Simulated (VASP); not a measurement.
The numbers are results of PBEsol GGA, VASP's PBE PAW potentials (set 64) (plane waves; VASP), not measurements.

Input for VASP

**POSCAR**
```
SrTe
1
    0.0000000000     3.3072879434     3.3072879434
    3.3072879434     0.0000000000     3.3072879434
    3.3072879434     3.3072879434     0.0000000000
Sr Te
1 1
Direct
  0.0000000000   0.0000000000   0.0000000000
  0.5000000000   0.5000000000   0.5000000000
```

**INCAR**
```
ALGO  =  Normal
EDIFF  =  1E-7
ENCUT  =  400
GGA  =  PS
ICHARG  =  11
ISMEAR  =  0
LASPH  =  T
LCHARG  =  F
LMAXMIX  =  4
LORBIT  =  11
LREAL  =  F
LWAVE  =  F
NELM  =  100
PREC  =  Accurate
SIGMA  =  0.05
SYSTEM  =  SrTe
```

### KPOINTS
```
k-points along high-symmetry lines
15
Line-mode
Reciprocal
  0.000000   0.000000   0.000000 ! GAMMA
  0.500000   0.000000   0.500000 ! X

  0.500000   0.000000   0.500000 ! X
  0.625000   0.250000   0.625000 ! U

  0.375000   0.375000   0.750000 ! K
  0.000000   0.000000   0.000000 ! GAMMA

  0.000000   0.000000   0.000000 ! GAMMA
  0.500000   0.500000   0.500000 ! L

  0.500000   0.500000   0.500000 ! L
  0.500000   0.250000   0.750000 ! W

  0.500000   0.250000   0.750000 ! W
  0.500000   0.000000   0.500000 ! X
```

POTCAR, in this order: Sr_sv Te (PBE.64 set). Program: vasp_std. Read from the step before: CHGCAR.

Output

**OSZICAR**
```
       N       E                     dE             d eps       ncg     rms          rms(c)
DAV:   1     0.591507322527E+02    0.59151E+02   -0.60978E+03  2160   0.943E+02
DAV:   2    -0.383493695340E+01   -0.62986E+02   -0.58820E+02  2604   0.183E+02
DAV:   3    -0.749191890665E+01   -0.36570E+01   -0.35940E+01  3136   0.392E+01
DAV:   4    -0.763385267792E+01   -0.14193E+00   -0.14163E+00  3144   0.745E+00
DAV:   5    -0.763597593886E+01   -0.21233E-02   -0.21231E-02  2952   0.916E-01
DAV:   6    -0.763601755223E+01   -0.41613E-04   -0.41613E-04  2988   0.110E-01
DAV:   7    -0.763601812458E+01   -0.57235E-06   -0.57233E-06  3088   0.134E-02
DAV:   8    -0.763601813303E+01   -0.84481E-08   -0.84614E-08  2192   0.160E-03
   1 F= -.76360181E+01 E0= -.76360181E+01  d E =-.220226E-21
```

OUTCAR:
```
 val. band max:        2.8881461955   @ k =   0.0000   0.0000   0.0000

 cond. band min:       4.4388869185   @ k =   0.5000   0.0000   0.5000



 k-point     1 :       0.0000    0.0000    0.0000
  band No.  band energies     occupation
      1     -31.6374      2.00000
      2     -13.6536      2.00000
      3     -13.6536      2.00000
      4     -13.6536      2.00000
      5      -7.1966      2.00000
      6       2.8881      2.00000
      7       2.8881      2.00000
      8       2.8881      2.00000
      9       5.6813      0.00000
     10       6.0764      0.00000
     11       6.0764      0.00000
     12       6.0764      0.00000

 k-point     2 :       0.0357    0.0000    0.0357
  band No.  band energies     occupation
      1     -31.6373      2.00000
      2     -13.6553      2.00000
      3     -13.6540      2.00000
      4     -13.6540      2.00000
      5      -7.1863      2.00000
      6       2.7721      2.00000
      7       2.8677      2.00000
      8       2.8677      2.00000
      9       5.7705      0.00000
     10       6.0412      0.00000
     11       6.1275      0.00000
     12       6.1275      0.00000

 k-point     3 :       0.0714    0.0000    0.0714
  band No.  band energies     occupation
      1     -31.6371      2.00000
      2     -13.6605      2.00000
      3     -13.6554      2.00000
      4     -13.6554      2.00000
      5      -7.1562      2.00000
      6       2.4839      2.00000
      7       2.8109      2.00000
      8       2.8109      2.00000
      9       5.9423      0.00000
     10       5.9568      0.00000
     11       6.2755      0.00000
     12       6.2755      0.00000

 k-point     4 :       0.1071    0.0000    0.1071
  band No.  band energies     occupation
      1     -31.6367      2.00000
      2     -13.6687      2.00000
      3     -13.6577      2.00000
      4     -13.6577      2.00000
      5      -7.1094      2.00000
      6       2.1251      2.00000
      7       2.7288      2.00000
...
```

The density is held fixed in this step, so its total energy and stress have no physical meaning. Unless said otherwise, spin-orbit coupling is left out, though it shifts the bands of the heavy elements here.

The compound is SrTe in the rock salt structure. It was relaxed first.
